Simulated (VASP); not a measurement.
Computed with LDA (Ceperley-Alder, Perdew-Zunger), VASP's LDA PAW potentials (set 64) (plane waves; VASP 6.6.1).

A VASP calculation is set up with these files.

POSCAR:
```
ZrS2
1
    3.5749660000     0.0000000000     0.0000000000
   -1.7874840000     3.0960120000     0.0000000000
    0.0000000000     0.0000000000    16.9473320000
Zr S
1 2
Direct
  0.0000000000   0.0000000000   0.5000000000
  0.3333330000   0.6666670000   0.5869560000
  0.6666670000   0.3333330000   0.4130440000
```

**INCAR**
```
SYSTEM=ZrS2
PREC=Accurate; ENCUT=300; LREAL=F
LASPH=T
EDIFF=1E-6; NELM=100; ALGO=Normal
LMAXMIX=4
ISMEAR=-1; SIGMA=0.1
ISIF=2
LWAVE=F; LCHARG=F
```

**KPOINTS**
```
Regular mesh
0
Gamma
11 11 1
```

POTCAR, in this order: Zr_sv S (LDA.64 set). Program: vasp_std.

Output of the run:

**OUTCAR**
```
 ion  position               nearest neighbor table
   1  0.000  0.000  0.500-   2 2.54   3 2.54   3 2.54   2 2.54   3 2.54   2 2.54
   2  0.333  0.667  0.587-   1 2.54   1 2.54   1 2.54
   3  0.667  0.333  0.413-   1 2.54   1 2.54   1 2.54
  LATTYP: Found a hexagonal cell.
 ALAT       =     3.5749660000
 C/A-ratio  =     4.7405575326
 Subroutine PRICEL returns:
 Original cell was already a primitive cell.
 Subroutine GETGRP returns: Found 12 space group operations
The static configuration has the point symmetry D_3d.
The dynamic configuration has the point symmetry D_3d.
 Subroutine INISYM returns: Found 12 space group operations
 Subroutine IBZKPT returns following result:
 Found     16 irreducible k-points:

 Following reciprocal coordinates:
            Coordinates               Weight
  0.000000  0.000000  0.000000      1.000000
  0.090909  0.000000  0.000000      6.000000
  0.181818  0.000000  0.000000      6.000000
  0.272727  0.000000  0.000000      6.000000
  0.363636  0.000000  0.000000      6.000000
  0.454545  0.000000  0.000000      6.000000
  0.090909  0.090909  0.000000      6.000000
  0.181818  0.090909  0.000000     12.000000
  0.272727  0.090909  0.000000     12.000000
  0.363636  0.090909  0.000000     12.000000
  0.454545  0.090909  0.000000      6.000000
  0.181818  0.181818  0.000000      6.000000
  0.272727  0.181818  0.000000     12.000000
  0.363636  0.181818  0.000000     12.000000
  0.272727  0.272727  0.000000      6.000000
  0.363636  0.272727  0.000000      6.000000
   k-points           NKPTS =     16   k-points in BZ     NKDIM =     16   number of bands    NBANDS=     16
   number of dos      NEDOS =    301   number of ions     NIONS =      3
   total plane-waves  NPLWV =  38400
   dimension x,y,z NGX =    20 NGY =   20 NGZ =   96
   dimension x,y,z NGXF=    40 NGYF=   40 NGZF=  192
   ions per type =               1   2
   PREC   = accura    normal or accurate (medium, high low for compatibility)
   ISTART =      0    job   : 0-new  1-cont  2-samecut
   ICHARG =      2    charge: 1-file 2-atom 10-const
   ISPIN  =      1    spin polarized calculation?
   LNONCOLLINEAR =      F non collinear calculations
   LSORBIT =      F    spin-orbit coupling
   INIWAV =      1    electr: 0-lowe 1-rand  2-diag
   ENCUT  =  300.0 eV  22.05 Ry    4.70 a.u.   5.05  5.05 23.93*2*pi/ulx,y,z
   NELM   =    100;   NELMIN=  2; NELMDL= -5     # of ELM steps
   EDIFF  = 0.1E-05   stopping-criterion for ELM
   LREAL  =      F    real-space projection
   NLSPLINE    = F    spline interpolate recip. space projectors
   LMAXMIX     =    4 max onsite mixed and CHGCAR
   VOSKOWN=      0    Vosko Wilk Nusair interpolation
   EDIFFG = 0.1E-04   stopping-criterion for IOM
   NSW    =      0    number of steps for IOM
   NBLOCK =      1;   KBLOCK =      1    inner block; outer block
   IBRION =     -1    ionic relax: 0-MD 1-quasi-New 2-CG
   NFREE  =      0    steps in history (QN), initial steepest desc. (CG)
   ISIF   =      2    stress and relaxation
   ISYM   =      2    0-nonsym 1-usesym 2-fastsym
   TEIN   =    0.0    initial temperature
   TEBEG  =    0.0;   TEEND  =   0.0 temperature during run
   SMASS  =  -3.00    Nose mass-parameter (am)
   PSTRESS=    0.0 pullay stress
   NELECT =      24.0000    total number of electrons
   EFERMI =   0.00;   METHOD = LEGACY
   ISMEAR =    -1;   SIGMA  =   0.10  broadening in eV -4-tet -1-fermi 0-gaus
   IALGO  =     38    algorithm
   LDIAG  =      T    sub-space diagonalisation (order eigenvalues)
   IMIX   =      4    mixing-type and parameters
     AMIX     =   0.40;   BMIX     =  1.00
     AMIX_MAG =   1.60;   BMIX_MAG =  1.00
     AMIN     =   0.10
   GGA     = CA    functional components
...
```

### OSZICAR
```
       N       E                     dE             d eps       ncg     rms          rms(c)
DAV:   1     0.126790858489E+03    0.12679E+03   -0.91888E+03   648   0.791E+02
DAV:   2    -0.115121393825E+02   -0.13830E+03   -0.13669E+03   680   0.225E+02
DAV:   3    -0.249476756030E+02   -0.13436E+02   -0.13152E+02   992   0.622E+01
DAV:   4    -0.251969475721E+02   -0.24927E+00   -0.24919E+00   696   0.866E+00
DAV:   5    -0.252119458586E+02   -0.14998E-01   -0.14998E-01   872   0.146E+00    0.182E+01
DAV:   6    -0.233517168617E+02    0.18602E+01   -0.77653E+00   592   0.157E+01    0.891E+00
DAV:   7    -0.232379637718E+02    0.11375E+00   -0.73584E-01   816   0.496E+00    0.292E+00
DAV:   8    -0.232343021373E+02    0.36616E-02   -0.69849E-02   720   0.160E+00    0.740E-01
DAV:   9    -0.232318930453E+02    0.24091E-02   -0.63680E-03   784   0.601E-01    0.390E-01
DAV:  10    -0.232313504412E+02    0.54260E-03   -0.25778E-03   728   0.341E-01    0.161E-01
DAV:  11    -0.232314548590E+02   -0.10442E-03   -0.12125E-04   712   0.851E-02    0.577E-02
DAV:  12    -0.232316867192E+02   -0.23186E-03   -0.36255E-04   592   0.753E-02    0.289E-02
DAV:  13    -0.232318228668E+02   -0.13615E-03   -0.25037E-05   768   0.267E-02    0.130E-02
DAV:  14    -0.232320534643E+02   -0.23060E-03   -0.11777E-04   648   0.389E-02    0.194E-02
DAV:  15    -0.232320812033E+02   -0.27739E-04   -0.81151E-06   728   0.129E-02    0.949E-03
DAV:  16    -0.232321797475E+02   -0.98544E-04   -0.14874E-05   632   0.145E-02    0.166E-02
DAV:  17    -0.232322183544E+02   -0.38607E-04   -0.12554E-06   560   0.528E-03    0.944E-03
DAV:  18    -0.232322711527E+02   -0.52798E-04   -0.59231E-06   600   0.823E-03    0.675E-03
DAV:  19    -0.232322777934E+02   -0.66408E-05   -0.32319E-07   592   0.224E-03    0.285E-03
DAV:  20    -0.232322808742E+02   -0.30808E-05   -0.18178E-07   488   0.165E-03    0.931E-04
DAV:  21    -0.232322821513E+02   -0.12772E-05   -0.75804E-08   496   0.884E-04    0.243E-04
DAV:  22    -0.232322822939E+02   -0.14259E-06   -0.73473E-09   432   0.355E-04
   1 F= -.23232282E+02 E0= -.23231546E+02  d E =-.147268E-02
```

### OUTCAR
```
------------------------ aborting loop because EDIFF is reached ----------------------------------------
  FORCE on cell =-STRESS in cart. coord.  units (eV):
  Direction    XX          YY          ZZ          XY          YZ          ZX
  --------------------------------------------------------------------------------------
  Total        0.1158649      0.1158650     -0.7452984     -0.0000000      0.0000000      0.0000000
  in kB        0.9896616      0.9896620     -6.3659740     -0.0000003      0.0000000      0.0000000
  external PRESSURE =      -1.4622168 kB  Pullay stress =       0.0000000 kB
  volume of cell :      187.58
      direct lattice vectors                 reciprocal lattice vectors
     3.574966000  0.000000000  0.000000000     0.279722940  0.161498172  0.000000000
    -1.787484000  3.096012000  0.000000000     0.000000000  0.322996164  0.000000000
     0.000000000  0.000000000 16.947332000     0.000000000  0.000000000  0.059006338
 POSITION                                       TOTAL-FORCE (eV/Angst)
 -----------------------------------------------------------------------------------
      0.00000      0.00000      8.47367         0.000000      0.000000      0.000000
     -0.00000      2.06401      9.94734        -0.000000      0.000000     -0.177332
      1.78748      1.03200      6.99999         0.000000     -0.000000      0.177332
 -----------------------------------------------------------------------------------
    total drift:                               -0.000000      0.000000      0.000000
  FREE ENERGIE OF THE ION-ELECTRON SYSTEM (eV)
  ---------------------------------------------------
  free  energy   TOTEN  =       -23.2322822939 eV

  energy  without entropy=      -23.2308096103  energy(sigma->0) =      -23.23154595
```
(Selected blocks of OUTCAR.)

OUTCAR:
```
 val. band max:       -2.4738389891   @ k =   0.0000   0.0000   0.0000

 cond. band min:      -1.6637278105   @ k =   0.4545   0.0000   0.0000


 Fermi energy:        -2.1307092173

 k-point     1 :       0.0000    0.0000    0.0000
  band No.  band energies     occupation
      1     -50.9737      2.00000
      2     -29.2495      2.00000
      3     -29.0572      2.00000
      4     -29.0572      2.00000
      5     -15.1006      2.00000
      6     -13.8987      2.00000
      7      -6.5739      2.00000
      8      -5.1659      2.00000
      9      -5.1659      2.00000
     10      -3.6047      2.00000
     11      -2.4738      1.93734
     12      -2.4738      1.93734
     13      -0.9273      0.00001
     14      -0.9273      0.00001
     15      -0.1494      0.00000
     16       2.7450      0.00000

 k-point     2 :       0.0909    0.0000    0.0000
  band No.  band energies     occupation
      1     -50.9715      2.00000
      2     -29.2432      2.00000
      3     -29.0862      2.00000
      4     -29.0634      2.00000
      5     -15.0057      2.00000
      6     -13.9092      2.00000
      7      -6.4548      2.00000
      8      -5.4026      2.00000
      9      -5.1121      2.00000
     10      -3.3617      1.99999
     11      -3.0904      1.99986
     12      -2.7463      1.99577
     13      -0.8589      0.00001
     14      -0.6012      0.00000
     15      -0.0082      0.00000
     16       2.3027      0.00000

 k-point     3 :       0.1818    0.0000    0.0000
  band No.  band energies     occupation
      1     -50.9655      2.00000
      2     -29.2264      2.00000
      3     -29.1621      2.00000
      4     -29.0797      2.00000
      5     -14.7465      2.00000
      6     -13.9342      2.00000
      7      -6.1454      2.00000
      8      -5.7455      2.00000
      9      -4.9924      2.00000
     10      -4.2197      2.00000
     11      -3.1744      1.99994
     12      -3.0822      1.99985
     13      -1.0177      0.00003
...
```

At this cut-off the stress carries a Pulay error, which pulls relaxed volumes low. The cell holds a wide vacuum, so values per volume refer to the whole cell.

The cell is a sheet with vacuum, built from a generated structure.
